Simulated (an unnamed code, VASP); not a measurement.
# PtSeS (1T-PtSSe 4 layers, AA): VASP beside the unnamed code, part 2 of 2

Aim: how closely do two programs agree when they are given the same cell, functional and k mesh? The cell is taken from a series of runs on this material, whose earlier steps may have relaxed, scaled, displaced or heated it; both programs get it as it stands.

VASP 6.6.1 and the unnamed code.

So far: Set-up; the unnamed code: single point, PBE with D3(BJ).

## (3) VASP: single point, PBE with D3(BJ)

Level of this step: PBE with D3(BJ); plane waves and PAW (Se, Pt, S) (VASP).

The same cell, functional, mesh and smearing now go to VASP, with its own data sets.

Lines of VASP's logs that name or quote its potential files are left out.

INCAR

```
SYSTEM = PtSeS
PREC = Accurate
ENCUT = 400
EDIFF = 1E-06
NELM = 120
ISMEAR = -1
SIGMA = 0.02585
LREAL = .FALSE.
ALGO = Normal
GGA = PE
IVDW = 12
NBANDS = 56
LASPH = .TRUE.
LORBIT = 11
LWAVE = .FALSE.
LCHARG = .FALSE.
ISIF = 2
LDIPOL = .TRUE.
IDIPOL = 3
DIPOL = 0.5 0.5 0.501
LVHAR = .TRUE.
GGA_COMPAT = .FALSE.
NELMDL = -8
KPAR = 2
```

POSCAR

```
PtSeS
1.0
    3.6632095360      0.0000000000      0.0000000000
   -1.8316047680      3.1724325176      0.0000000000
    0.0000000000      0.0000000000     34.8245530280
Se Pt S
4 4 4
Direct
    0.6666666667      0.3333333333      0.2584383493
    0.6666666667      0.3333333333      0.3961754724
    0.6666666667      0.3333333333      0.5326878595
    0.6666666667      0.3333333333      0.6694894265
    0.0000000000      1.0000000000      0.2970876872
    0.0000000000      1.0000000000      0.4340904179
    0.0000000000      1.0000000000      0.5705220945
    0.0000000000      1.0000000000      0.7068771679
    0.3333333334      0.6666666666      0.3309633523
    0.3333333334      0.6666666666      0.4681978333
    0.3333333334      0.6666666666      0.6046028214
    0.3333333334      0.6666666666      0.7415616507
```

KPOINTS

```
Automatic mesh
0
Gamma
18 18 1
0 0 0
```

Potentials, in the order of the species: Se, Pt and S (PBE family, release 64).

Command:

```
$ mpirun -np 2 vasp_std
```

Numbers of over 12 decimals in the logs are rounded to 6 here.

What it wrote:

```text
[banner, memory and clock lines left out]
running    2 mpi-ranks, on    1 nodes
 distrk:  each k-point on    1 cores,    2 groups
 distr:  one band on    1 cores,    1 groups

 POSCAR found type information on POSCAR SePtS
 POSCAR found :  3 types and      12 ions
 LDA part: xc-table for (Slater+PW92), standard interpolation
 POSCAR, INCAR and KPOINTS ok, starting setup
 FFT: planning ... GRIDC
 FFT: planning ... GRID_SOFT
 FFT: planning ... GRID
 WAVECAR not read
 entering main loop
       N       E                     dE             d eps       ncg     rms          rms(c)
DAV:   1     0.557823921640E+03    0.55782E+03   -0.32388E+04  4152   0.108E+03
DAV:   2    -0.973601077107E+01   -0.56756E+03   -0.54312E+03  5376   0.237E+02
DAV:   3    -0.613572880462E+02   -0.51621E+02   -0.50084E+02  4848   0.735E+01
DAV:   4    -0.630840096049E+02   -0.17267E+01   -0.17131E+01  5248   0.143E+01
DAV:   5    -0.631343145987E+02   -0.50305E-01   -0.50272E-01  5184   0.243E+00
DAV:   6    -0.631363259224E+02   -0.20113E-02   -0.20111E-02  5544   0.491E-01
DAV:   7    -0.631363924265E+02   -0.66504E-04   -0.66500E-04  5296   0.839E-02
DAV:   8    -0.631363956038E+02   -0.31773E-05   -0.31776E-05  4944   0.168E-02    0.298E+01
DAV:   9    -0.609969873015E+02    0.21394E+01   -0.27602E+01  4704   0.323E+01    0.273E+01
DAV:  10    -0.193828310822E+03   -0.13283E+03   -0.71262E+02  6904   0.781E+01    0.103E+02
DAV:  11    -0.164376425671E+03    0.29452E+02   -0.14394E+02  5176   0.269E+01    0.810E+01
DAV:  12    -0.531514857195E+02    0.11122E+03   -0.14803E+03  6912   0.605E+01    0.337E+01
DAV:  13    -0.705179534470E+02   -0.17366E+02   -0.16540E+02  5376   0.333E+01    0.340E+01
DAV:  14    -0.705406415107E+02   -0.22688E-01   -0.49668E+00  5272   0.593E+00    0.325E+01
[...]
DAV:  79    -0.589320799717E+02    0.64214E-04   -0.64761E-05  4816   0.365E-02    0.677E-02
DAV:  80    -0.589320563763E+02    0.23595E-04   -0.27652E-05  4872   0.192E-02    0.530E-02
DAV:  81    -0.589320465343E+02    0.98420E-05   -0.10809E-05  4920   0.123E-02    0.482E-02
DAV:  82    -0.589320620847E+02   -0.15550E-04   -0.25438E-05  5032   0.312E-02    0.426E-02
DAV:  83    -0.589320586095E+02    0.34751E-05   -0.44317E-05  4736   0.272E-02    0.403E-02
DAV:  84    -0.589320544943E+02    0.41153E-05   -0.49565E-05  5064   0.480E-02    0.332E-02
DAV:  85    -0.589320491859E+02    0.53084E-05   -0.86682E-06  4552   0.108E-02    0.308E-02
DAV:  86    -0.589320497323E+02   -0.54643E-06   -0.77762E-06  4504   0.104E-02
   1 F= -.63996387E+02 E0= -.63993780E+02  d E =-.521441E-02
```

Parts of OUTCAR (step 3):

```text
ion  position               nearest neighbor table
   1  0.667  0.333  0.258-   5 2.51   5 2.51   5 2.51
   2  0.667  0.333  0.396-   6 2.49   6 2.49   6 2.49
   3  0.667  0.333  0.533-   7 2.49   7 2.49   7 2.49
   4  0.667  0.333  0.669-   8 2.48   8 2.48   8 2.48
   5  0.000  0.000  0.297-   9 2.42   9 2.42   9 2.42   1 2.51   1 2.51   1 2.51
   6  0.000  0.000  0.434-  10 2.43  10 2.43  10 2.43   2 2.49   2 2.49   2 2.49
   7  0.000  0.000  0.571-  11 2.43  11 2.43  11 2.43   3 2.49   3 2.49   3 2.49
   8  0.000  0.000  0.707-  12 2.44  12 2.44  12 2.44   4 2.48   4 2.48   4 2.48
   9  0.333  0.667  0.331-   5 2.42   5 2.42   5 2.42
  10  0.333  0.667  0.468-   6 2.43   6 2.43   6 2.43
  11  0.333  0.667  0.605-   7 2.43   7 2.43   7 2.43
  12  0.333  0.667  0.742-   8 2.44   8 2.44   8 2.44

  LATTYP: Found a hexagonal cell.
 ALAT       =     3.6632095360
 C/A-ratio  =     9.5065686758

 Subroutine GETGRP returns: Found  6 space group operations
 (whereof  6 operations were pure point group operations)

The static configuration has the point symmetry C_3v.

 Found     37 irreducible k-points:

   k-points           NKPTS =     37   k-points in BZ     NKDIM =     37   number of bands    NBANDS=     56

   dimension x,y,z NGX =    24 NGY =   24 NGZ =  240
   dimension x,y,z NGXF=    48 NGYF=   48 NGZF=  480

   ENCUT  =  400.0 eV  29.40 Ry    5.42 a.u.   5.97  5.97 56.79*2*pi/ulx,y,z

   NELECT =      88.0000    total number of electrons

 k-points in reciprocal lattice and weights: Automatic mesh
   0.00000000  0.00000000  0.00000000       0.003
   0.05555556  0.00000000  0.00000000       0.019
   0.11111111  0.00000000  0.00000000       0.019
   0.16666667 -0.00000000  0.00000000       0.019
   0.22222222 -0.00000000  0.00000000       0.019
   0.27777778 -0.00000000  0.00000000       0.019
   0.33333333 -0.00000000  0.00000000       0.019
   0.38888889 -0.00000000  0.00000000       0.019
   0.44444444 -0.00000000  0.00000000       0.019
[...]
0.33333333  0.27777778  0.00000000       0.037
   0.33333333  0.33333333  0.00000000       0.006

 dipolmoment           0.000000      0.000000      0.079616 electrons x Angstroem

 average (electrostatic) potential at core
       1 -57.6592       2 -57.7188       3 -57.5956       4 -57.3266       5 -73.7332
       6 -73.6025       7 -73.4597       8 -73.1603       9 -91.0651      10 -90.8989
      11 -90.7580      12 -90.1929

 E-fermi :   1.7573

 k-point     1 :       0.0000    0.0000    0.0000
  band No.  band energies     occupation
    ...
     39       0.3418      2.00000
     40       0.4442      2.00000
     41       0.7567      2.00000
     42       0.7567      2.00000
     43       1.1798      2.00000
     44       1.9043      0.00676
     45       2.9883      0.00000
     46       2.9883      0.00000
     47       3.3693      0.00000
     48       3.3693      0.00000
    ...

 k-point     2 :       0.0556    0.0000    0.0000
  band No.  band energies     occupation
    ...
     39       0.3556      2.00000
     40       0.7695      2.00000
     41       0.7775      2.00000
     42       0.8275      2.00000
     43       1.3517      2.00000
     44       1.8670      0.02835
     45       2.8578      0.00000
     46       2.9195      0.00000
     47       3.1772      0.00000
     48       3.3172      0.00000
    ...

 k-point     3 :       0.1111    0.0000    0.0000
  band No.  band energies     occupation
    ...
     40       0.7886      2.00000
     41       0.8560      2.00000
     42       1.1882      2.00000
     43       1.3830      2.00000
     44       1.7502      1.13743
     45       2.6072      0.00000
     46       2.7605      0.00000
     47       2.9277      0.00000
     48       3.1346      0.00000
     49       3.1896      0.00000
    ...

 Edisp (eV)   -5.06434

  Total      -0.37150    -0.37150    -0.21586     0.00000     0.00000     0.00000
  in kB      -1.47074    -1.47074    -0.85456     0.00000     0.00000     0.00000
  external pressure =       -1.27 kB  Pullay stress =        0.00 kB

  energy-cutoff  :      400.00
  volume of cell :      404.71
      direct lattice vectors                 reciprocal lattice vectors
     3.663209536  0.000000000  0.000000000     0.272984657  0.157607765  0.000000000
    -1.831604768  3.172432518  0.000000000     0.000000000  0.315215531  0.000000000
     0.000000000  0.000000000 34.824553028     0.000000000  0.000000000  0.028715372

 POSITION                                       TOTAL-FORCE (eV/Angst)
 -----------------------------------------------------------------------------------
      1.83160      1.05748      9.00000        -0.000000      0.000000     -0.002484
      1.83160      1.05748     13.79663         0.000000     -0.000000      0.003831
      1.83160      1.05748     18.55062        -0.000000      0.000000      0.006840
      1.83160      1.05748     23.31467         0.000000      0.000000      0.002577
      0.00000      0.00000     10.34595         0.000000     -0.000000      0.028363
      0.00000      0.00000     15.11700         0.000000     -0.000000      0.026670
      0.00000      0.00000     19.86818         0.000000      0.000000      0.018742
      0.00000      0.00000     24.61668         0.000000      0.000000      0.031298
      0.00000      2.11496     11.52565         0.000000      0.000000     -0.031389
      0.00000      2.11496     16.30478        -0.000000      0.000000     -0.029405
      0.00000      2.11496     21.05502         0.000000     -0.000000     -0.026979
      0.00000      2.11496     25.82455        -0.000000      0.000000     -0.028064
 -----------------------------------------------------------------------------------
    total drift:                               -0.000003     -0.000000      0.004097

  FREE ENERGIE OF THE ION-ELECTRON SYSTEM (eV)
  ---------------------------------------------------
  free  energy   TOTEN  =       -63.9963870551 eV

  energy  without entropy=      -63.9911726448  energy(sigma->0) =      -63.99377985

 vacuum level on the upper side and lower side of the slab         7.336         6.086

 total charge
# of ion       s       p       d       tot
------------------------------------------
    1        1.479   2.254   0.059   3.792
    2        1.490   2.227   0.074   3.792
    3        1.491   2.226   0.075   3.792
    4        1.488   2.234   0.076   3.797
    5        0.676   0.714   7.992   9.382
    6        0.682   0.720   8.006   9.408
    7        0.683   0.723   8.006   9.412
    8        0.682   0.725   7.988   9.395
    9        1.366   2.250   0.000   3.616
   10        1.365   2.254   0.000   3.619
   11        1.366   2.250   0.000   3.616
   12        1.360   2.257   0.000   3.616
--------------------------------------------------
tot         14.128  20.834  32.275  67.237

[... 3 further parts left out ...]
```

## (4) Side by side

Known differences besides the potentials themselves: the data sets hold 160 valence electrons in the unnamed code (on its PAW soft_1 files) and 88 in VASP; the cutoff is 420 eV in the unnamed code and 400 eV in VASP. Total energies have different zeros and are not compared.

Compared:

| quantity | unnamed code | VASP | difference |
| --- | --- | --- | --- |
| work function, lower of the two faces (eV) | 4.32 | 4.33 | -0.01 |
| work function, higher of the two faces (eV) | 5.62 | 5.58 | +0.05 |

VASP's last cycles still show a density residual of 3e-03, so its state may not be settled. Where the cell holds vacuum, a pressure given here is an average over it and none of the material.

## (5) Summary of results

| Property | Result |
| --- | --- |
| difference in work function, higher of the two faces (single point, PBE with D3(BJ)) | 0.045 eV |

**Reading.** The difference in work function, higher of the two faces is 0.045 eV (single point, PBE with D3(BJ)). The data sets hold unlike numbers of valence electrons (160 in the unnamed code and 88 in VASP), so part of the differences may come from the potentials. How closely two codes agree says nothing of how well the functional describes the real material.

[Lines on the potential files, build, host, timing and source positions are cut from VASP's logs without a mark.]

[Logs are printed without paths, hosts, clocks, repeated set-up lines and the standing remarks that a program may print on its own settings, such as how far it seeks lower states.]

[Hosts, paths, dates, database ids (printed as entryN), source tags and the programs' standing remarks are cut or masked in the printed files.]

[VASP runs that did not converge can be left out without a line of their own.]
